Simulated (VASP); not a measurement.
Level of theory: PBE GGA, VASP's PBE PAW potentials (set 64) (plane waves; VASP).

VASP ran on this input.

**KPOINTS**
```
Automatic mesh
0
Gamma
1 1 1
0 0 0
```

File POSCAR:
```
SnC62
1
    7.1465551589     0.0000000000     0.0000000000
    0.0000000000     7.1465551589     0.0000000000
    0.0000000000     0.0000000000     7.1465551589
C Sn
62 1
Direct
  0.4986570594   0.9998277360   0.0003724544
  0.6200623064   0.1272921142   0.1278498473
  0.7470008777   0.2527406113   0.0040077291
  0.8724751759   0.3796645201   0.1278440754
  0.7469771642   0.0034442879   0.2533579388
  0.8724911421   0.1272711984   0.3802800602
  0.9982194842   0.0015256471   0.0021227411
  0.1211109445   0.1265696280   0.1271163918
  0.2450364176   0.2501716628   0.9990008775
  0.3676689254   0.3731759549   0.1210263195
  0.4993061338   0.5004323151   0.0002022706
  0.6265766661   0.6320631077   0.1210423493
  0.7495673202   0.7547061527   0.9990123878
  0.8731624661   0.8786405800   0.1271458121
  0.2450458554   0.9984461099   0.2507379537
  0.3676953284   0.1204936106   0.3737308168
  0.4793872988   0.2384732144   0.2389797224
  0.7613074867   0.5203302626   0.2389717083
  0.8792605680   0.6320471707   0.3737549930
  0.4993254466   0.9996638185   0.5010125234
  0.6266189454   0.1204598832   0.6326557299
  0.7613217553   0.2384503590   0.5209400636
  0.8793031745   0.3731505042   0.6326555837
  0.7495932309   0.9984207952   0.7552746881
  0.8732103807   0.1265371074   0.8792154075
  0.9999438297   0.5010944786   0.0003750232
  0.1217019593   0.6263441759   0.1223726054
  0.2498336603   0.7499107302   0.9983753187
  0.3734049761   0.8780402781   0.1223696052
  0.9963272202   0.2527565343   0.2533360923
  0.1227980022   0.3761076637   0.3766323847
  0.2436490712   0.5033734424   0.2449974365
  0.3617123047   0.6380288382   0.3566464503
  0.4963937967   0.7561046413   0.2450030240
  0.6236596388   0.8769660185   0.3766492584
  0.9999410750   0.9998164924   0.5016479805
  0.1217230563   0.1218290710   0.6269080071
  0.2436666215   0.2444619814   0.5038773403
  0.3616870887   0.3560678726   0.6386452204
  0.6436894825   0.6380486865   0.6386392362
  0.7552937943   0.7560909822   0.5039051573
  0.8779324459   0.8780355606   0.6269199675
  0.2498608515   0.9978407471   0.7504595422
  0.3734152337   0.1218310041   0.8785912723
  0.4964316713   0.2444495975   0.7566575785
  0.6236884455   0.3760917697   0.8775293120
  0.7553231536   0.5033465871   0.7566707066
  0.8779441131   0.6263429295   0.8786101131
  0.0012948210   0.7547001562   0.2507547360
  0.1230401863   0.8767018161   0.3760704006
  0.0001057684   0.5004260166   0.5010171496
  0.1266976710   0.6236804527   0.6242417977
  0.2505234148   0.7492389160   0.4973027979
  0.3760728000   0.8730771457   0.6242419623
  0.0013339464   0.2501720481   0.7552778777
  0.1230567566   0.3754737925   0.8772759777
  0.2505340521   0.4967562688   0.7497969012
  0.3760632376   0.6236887585   0.8736366934
  0.5029918728   0.7492407037   0.7498075801
  0.6242754224   0.8766923536   0.8772751352
  0.0019453949   0.7499115981   0.7504708080
  0.1248365657   0.8749322880   0.8754794869
  0.5615140433   0.4382122507   0.4388186178
```

**INCAR**
```
! general
SYSTEM    =SnC62
PREC      =Normal
ENCUT     =400
LREAL     =Auto
LASPH     =.TRUE.
ISYM      =0
NELECT    =253.0

! electronic loop
EDIFF     =1E-6
NELM      =100
NELMIN    =4
ALGO      =Fast
LMAXMIX   =4

! smearing
ISMEAR    =0
SIGMA     =0.05

! functional
GGA       =PE

! spin
ISPIN     =2
MAGMOM    =63*0.0159
NUPDOWN   =1

! output
LWAVE     =.TRUE.
LCHARG    =.FALSE.
LORBIT    =11

! other
LHYPERFINE=.TRUE.
```

POTCAR, in this order: C Sn (PBE.64 set). Program: vasp_gam. Read from the step before: WAVECAR.

The run wrote:

OSZICAR:
```
       N       E                     dE             d eps       ncg     rms          rms(c)
DAV:   1    -0.540714710363E+03   -0.54071E+03   -0.32331E-04   824   0.365E-02    0.864E-02
RMM:   2    -0.540714612112E+03    0.98250E-04   -0.65904E-04   696   0.418E-02    0.816E-02
RMM:   3    -0.540714675397E+03   -0.63285E-04   -0.13801E-04   672   0.274E-02    0.642E-02
RMM:   4    -0.540714648308E+03    0.27089E-04   -0.54846E-05   702   0.127E-02    0.646E-03
RMM:   5    -0.540714649682E+03   -0.13732E-05   -0.88318E-06   627   0.629E-03    0.227E-03
RMM:   6    -0.540714649811E+03   -0.12998E-06   -0.10090E-06   439   0.225E-03
   1 F= -.54071465E+03 E0= -.54070055E+03  d E =-.282066E-01  mag=     1.0000
```

### OUTCAR
```
------------------------ aborting loop because EDIFF is reached ----------------------------------------
  FORCE on cell =-STRESS in cart. coord.  units (eV):
  Direction    XX          YY          ZZ          XY          YZ          ZX
  --------------------------------------------------------------------------------------
  Total       40.7959867     40.7522169     40.8254786     13.6576347    -13.6910894     13.7136991
  in kB      179.0761603    178.8840305    179.2056168     59.9509162    -60.0977672     60.1970140
  external PRESSURE =     179.0552692 kB  Pullay stress =       0.0000000 kB
  volume of cell :      365.00
      direct lattice vectors                 reciprocal lattice vectors
     7.146555159  0.000000000  0.000000000     0.139927556  0.000000000  0.000000000
     0.000000000  7.146555159  0.000000000     0.000000000  0.139927556  0.000000000
     0.000000000  0.000000000  7.146555159     0.000000000  0.000000000  0.139927556
 POSITION                                       TOTAL-FORCE (eV/Angst)
 -----------------------------------------------------------------------------------
      3.56368      7.14532      0.00266         0.005688      0.000952      0.002253
      4.43131      0.90970      0.91369        -0.003965     -0.005284     -0.004410
      5.33848      1.80622      0.02864        -0.001575      0.004370     -0.001768
      6.23519      2.71329      0.91364         0.004366      0.005214     -0.005219
      5.33831      0.02461      1.81064         0.000041     -0.000872     -0.000576
      6.23531      0.90955      2.71769         0.001099     -0.001035     -0.000017
      7.13383      0.01090      0.01517        -0.005904      0.004107      0.002297
      0.86553      0.90454      0.90844        -0.000716     -0.000806      0.005783
      1.75117      1.78787      7.13941         0.000987      0.003355      0.000952
      2.62757      2.66692      0.86492        -0.001678     -0.004566     -0.002578
      3.56832      3.57637      0.00145         0.001420      0.002317     -0.002627
      4.47786      4.51707      0.86504         0.002920      0.002770     -0.003210
      5.35682      5.39355      7.13950         0.000028      0.000196      0.001420
      6.24010      6.27925      0.90865         0.003209      0.002406      0.001180
      1.75123      7.13545      1.79191         0.000786      0.002428      0.000887
      2.62775      0.86111      2.67089        -0.005634     -0.004624     -0.003462
      3.42597      1.70426      1.70788        -0.001341     -0.003089      0.003080
      5.44073      3.71857      1.70782         0.001434      0.003528      0.007107
      6.28368      4.51696      2.67106         0.002190      0.004151     -0.007778
      3.56846      7.14415      3.58051         0.001397     -0.006209     -0.001218
      4.47817      0.86087      4.52131        -0.001001      0.000121      0.000487
      5.44083      1.70410      3.72293        -0.000002     -0.000745      0.000643
      6.28399      2.66674      4.52131         0.001078     -0.002446      0.001146
      5.35701      7.13527      5.39761        -0.002299      0.004484      0.001406
      6.24045      0.90430      6.28336        -0.002648      0.003876      0.000748
      7.14615      3.58110      0.00268        -0.003042     -0.003960      0.002197
      0.86975      4.47620      0.87454        -0.002529      0.002946      0.001261
      1.78545      5.35928      7.13494         0.000083      0.000710      0.005260
      2.66856      6.27496      0.87452        -0.001815      0.005072      0.001343
      7.12031      1.80634      1.81048        -0.000387      0.003502      0.001125
      0.87758      2.68787      2.69162         0.003672     -0.002703      0.001677
      1.74125      3.59739      1.75089         0.003463     -0.008088     -0.002463
      2.58500      4.55971      2.54879        -0.003103      0.005926      0.007365
      3.54751      5.40354      1.75093         0.008331     -0.006450     -0.001653
      4.45702      6.26729      2.69174        -0.000569     -0.004811      0.001913
      7.14613      7.14524      3.58505        -0.000579      0.000184      0.000440
      0.86990      0.87066      4.48023        -0.002142     -0.000613     -0.001501
      1.74138      1.74706      3.60099         0.003289     -0.001555     -0.000736
      2.58482      2.54466      4.56411        -0.000007      0.003932      0.000160
      4.60016      4.55985      4.56407        -0.009625      0.001144      0.002483
      5.39775      5.40345      3.60119         0.003707     -0.004719     -0.003994
      6.27419      6.27493      4.48032         0.002333      0.001612     -0.001655
      1.78564      7.13112      5.36320        -0.001615      0.004034      0.001101
      2.66863      0.87067      6.27890        -0.001685     -0.001413      0.005230
      3.54778      1.74697      5.40750         0.004239     -0.000859     -0.002908
      4.45722      2.68776      6.27131        -0.002124     -0.002670     -0.004148
      5.39796      3.59719      5.40759         0.002202     -0.003672     -0.005111
      6.27428      4.47619      6.27904         0.001136      0.001339      0.001827
      0.00925      5.39351      1.79203        -0.002480      0.000795     -0.000552
      0.87931      6.26540      2.68761         0.002271      0.000760     -0.012157
      0.00076      3.57632      3.58055         0.005414     -0.000901     -0.000420
      0.90545      4.45717      4.46118         0.000572      0.008456      0.008859
      1.79038      5.35448      3.55400         0.005500     -0.007246      0.004819
      2.68763      6.23949      4.46118        -0.008993     -0.001580      0.008108
      0.00953      1.78787      5.39764        -0.005177      0.000337      0.000890
      0.87943      2.68334      6.26950        -0.001545     -0.003948     -0.000302
      1.79046      3.55010      5.35846         0.002041      0.001825     -0.003560
      2.68756      4.45723      6.24349        -0.006269      0.007837     -0.002333
      3.59466      5.35449      5.35854         0.001101     -0.007221     -0.007194
      4.46142      6.26533      6.26950         0.003878      0.003431      0.001106
      0.01390      5.35928      5.36328        -0.008105     -0.001129     -0.000598
      0.89215      6.25275      6.25666         0.002669     -0.001873     -0.003228
      4.01289      3.13171      3.13604         0.006010     -0.003031      0.000821
 -----------------------------------------------------------------------------------
    total drift:                               -0.024023      0.008325      0.029288
  FREE ENERGIE OF THE ION-ELECTRON SYSTEM (eV)
  ---------------------------------------------------
  free  energy   TOTEN  =      -540.7146498115 eV

  energy  without entropy=     -540.6864431912  energy(sigma->0) =     -540.70054650

 total charge

# of ion       s       p       d       tot
------------------------------------------
    1        0.837   1.788   0.000   2.625
    2        0.826   1.759   0.000   2.585
    3        0.826   1.758   0.000   2.583
    4        0.826   1.760   0.000   2.585
    5        0.826   1.758   0.000   2.583
    6        0.826   1.760   0.000   2.585
    7        0.829   1.767   0.000   2.596
    8        0.827   1.762   0.000   2.590
    9        0.832   1.784   0.000   2.616
   10        0.829   1.775   0.000   2.604
   11        0.825   1.756   0.000   2.582
   12        0.829   1.775   0.000   2.604
   13        0.832   1.784   0.000   2.616
   14        0.827   1.762   0.000   2.590
   15        0.832   1.784   0.000   2.616
   16        0.829   1.775   0.000   2.604
   17        0.834   1.835   0.000   2.669
   18        0.834   1.835   0.000   2.668
   19        0.829   1.775   0.000   2.604
   20        0.825   1.756   0.000   2.582
   21        0.829   1.775   0.000   2.604
...
```
(Selected blocks of OUTCAR.)

**OUTCAR**
```
 val. band max:       11.9168061916   @ k =   0.0000   0.0000   0.0000

 cond. band min:      11.9178129144   @ k =   0.0000   0.0000   0.0000


 Fermi energy:        11.9018465129

 spin component 1

 k-point     1 :       0.0000    0.0000    0.0000
  band No.  band energies     occupation
      1     -11.6736      1.00000
      2      -9.5330      1.00000
      3      -9.5321      1.00000
      4      -9.5041      1.00000
      5      -9.5039      1.00000
      6      -9.2038      1.00000
      7      -8.9584      1.00000
      8      -7.4390      1.00000
      9      -7.3717      1.00000
     10      -7.3708      1.00000
     11      -7.3164      1.00000
     12      -7.3161      1.00000
     13      -7.3019      1.00000
     14      -7.3018      1.00000
     15      -7.1277      1.00000
     16      -7.0402      1.00000
     17      -7.0394      1.00000
     18      -6.8231      1.00000
     19      -6.5551      1.00000
     20      -5.8748      1.00000
     21      -5.8744      1.00000
     22      -5.7090      1.00000
     23      -4.6458      1.00000
     24      -3.5443      1.00000
     25      -3.5276      1.00000
     26      -3.4960      1.00000
     27      -3.4957      1.00000
     28      -3.0433      1.00000
     29      -3.0431      1.00000
     30      -3.0039      1.00000
     31      -2.9102      1.00000
     32      -2.9098      1.00000
     33      -2.8112      1.00000
     34      -2.5218      1.00000
     35      -2.3313      1.00000
     36      -2.3309      1.00000
     37      -2.2254      1.00000
     38      -2.2251      1.00000
     39      -2.1793      1.00000
     40      -1.9635      1.00000
     41      -1.9622      1.00000
     42      -1.9592      1.00000
     43      -1.9586      1.00000
     44      -0.5002      1.00000
     45      -0.1208      1.00000
     46       0.8825      1.00000
     47       0.8827      1.00000
     48       0.9068      1.00000
     49       0.9073      1.00000
...
```

At this cut-off the stress carries a Pulay error, which pulls relaxed volumes low. The cell is charged, with a uniform compensating background.  The supercell is sampled at Γ alone, which is coarse: total energies, pressure and levels can be off, energies of defects by several tenths of an eV. Unless said otherwise, spin-orbit coupling is left out, though it shifts the bands of the heavy elements here.

The cell is a supercell with a defect, built from C (diamond): Sn_C-vac_C, charge -1. The "val. band max" and "cond. band min" above aren't diamond's band edges: they are two nearly degenerate defect levels of the minority spin, which share one electron through the smearing. The energy and forces belong to this fractionally filled state, not to one with a whole electron in one of the two levels.
